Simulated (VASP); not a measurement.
These are PBE GGA, VASP's PBE PAW potentials (set 64) (plane waves; VASP) values and carry that method's errors.

VASP ran on this input.

POSCAR:
```
MgSe
1
    4.2214700000     0.0000000000     0.0000000000
   -2.1107350000     3.6559000000     0.0000000000
    0.0000000000     0.0000000000     6.8167200000
Mg Se
2 2
Direct
  0.6666670000   0.3333330000   0.4983100000
  0.3333330000   0.6666670000   0.9983100000
  0.6666670000   0.3333330000   0.8766900000
  0.3333330000   0.6666670000   0.3766900000
```

KPOINTS:
```
K-points
0
Gamma
6 6 3
```

INCAR:
```
# general
SYSTEM  = MgSe
PREC    = Accurate
ENCUT   = 400
LREAL   = F   # projection in real space or not
LASPH   = T
NELECT  = 16.1

# electronic loop
EDIFF   = 1E-6   # SCF stop (eV)
NELM    = 100   # most electronic steps
ALGO    = Normal   # blocked Davidson
LMAXMIX = 4

# smearing
ISMEAR  = 0   # Gaussian
SIGMA   = 0.05

# functional
GGA     = PE   # PBE

# ions
ISIF    = 2   # forces and stress, cell fixed

# output
LWAVE   = F
LCHARG  = F
```

POTCAR, in this order: Mg Se (PBE.64 set). Program: vasp_std.

The run wrote:

File OSZICAR:
```
       N       E                     dE             d eps       ncg     rms          rms(c)
DAV:   1     0.594361232094E+02    0.59436E+02   -0.51317E+03   336   0.859E+02
DAV:   2    -0.102196534211E+02   -0.69656E+02   -0.64071E+02   496   0.146E+02
DAV:   3    -0.153061389805E+02   -0.50865E+01   -0.50416E+01   424   0.444E+01
DAV:   4    -0.153703560261E+02   -0.64217E-01   -0.64132E-01   392   0.597E+00
DAV:   5    -0.153710586723E+02   -0.70265E-03   -0.70262E-03   428   0.656E-01    0.449E+00
DAV:   6    -0.146913690504E+02    0.67969E+00   -0.12458E+00   336   0.551E+00    0.287E+00
DAV:   7    -0.146207766188E+02    0.70592E-01   -0.40894E-01   408   0.327E+00    0.140E+00
DAV:   8    -0.146299545154E+02   -0.91779E-02   -0.13072E-02   368   0.877E-01    0.198E-01
DAV:   9    -0.146300777214E+02   -0.12321E-03   -0.14448E-04   436   0.906E-02    0.131E-01
DAV:  10    -0.146306468007E+02   -0.56908E-03   -0.91610E-04   352   0.200E-01    0.589E-02
DAV:  11    -0.146306309229E+02    0.15878E-04   -0.48779E-05   432   0.367E-02    0.150E-02
DAV:  12    -0.146306353820E+02   -0.44590E-05   -0.83597E-06   360   0.179E-02    0.599E-03
DAV:  13    -0.146306361363E+02   -0.75439E-06   -0.13078E-06   336   0.639E-03
   1 F= -.14630636E+02 E0= -.14629910E+02  d E =-.145188E-02
```

OUTCAR:
```
------------------------ aborting loop because EDIFF is reached ----------------------------------------
  FORCE on cell =-STRESS in cart. coord.  units (eV):
  Direction    XX          YY          ZZ          XY          YZ          ZX
  --------------------------------------------------------------------------------------
  Total        1.7243954      1.7243952      1.8304877      0.0000000     -0.0000000     -0.0000000
  in kB       26.2611643     26.2611605     27.8768639      0.0000000     -0.0000000     -0.0000000
  external PRESSURE =      26.7997296 kB  Pullay stress =       0.0000000 kB
  volume of cell :      105.20
      direct lattice vectors                 reciprocal lattice vectors
     4.221470000  0.000000000  0.000000000     0.236884308  0.136765229  0.000000000
    -2.110735000  3.655900000  0.000000000     0.000000000  0.273530458  0.000000000
     0.000000000  0.000000000  6.816720000     0.000000000  0.000000000  0.146698119
 POSITION                                       TOTAL-FORCE (eV/Angst)
 -----------------------------------------------------------------------------------
      2.11074      1.21863      3.39684        -0.000000      0.000000     -0.012630
     -0.00000      2.43727      6.80520        -0.000000      0.000000     -0.012630
      2.11074      1.21863      5.97615         0.000000     -0.000000      0.012630
     -0.00000      2.43727      2.56779        -0.000000      0.000000      0.012630
 -----------------------------------------------------------------------------------
    total drift:                               -0.000751      0.000433      0.000084
  FREE ENERGIE OF THE ION-ELECTRON SYSTEM (eV)
  ---------------------------------------------------
  free  energy   TOTEN  =       -14.6306361363 eV

  energy  without entropy=      -14.6291842565  energy(sigma->0) =      -14.62991020
```
(Selected blocks of OUTCAR.)

The cell holds 0.1 electron more than the neutral one, with a uniform compensating background. Its total energy and pressure therefore depend on the convention for the mean potential, and aren't those of neutral MgSe.

The structure comes from a computed database's MgSe entry (P6_3mc); how it stands against other phases isn't given here. The cell was not relaxed at this level. The run is one of a series of settings (NELECT = 16.1 against the base run), some of them coarse on purpose.
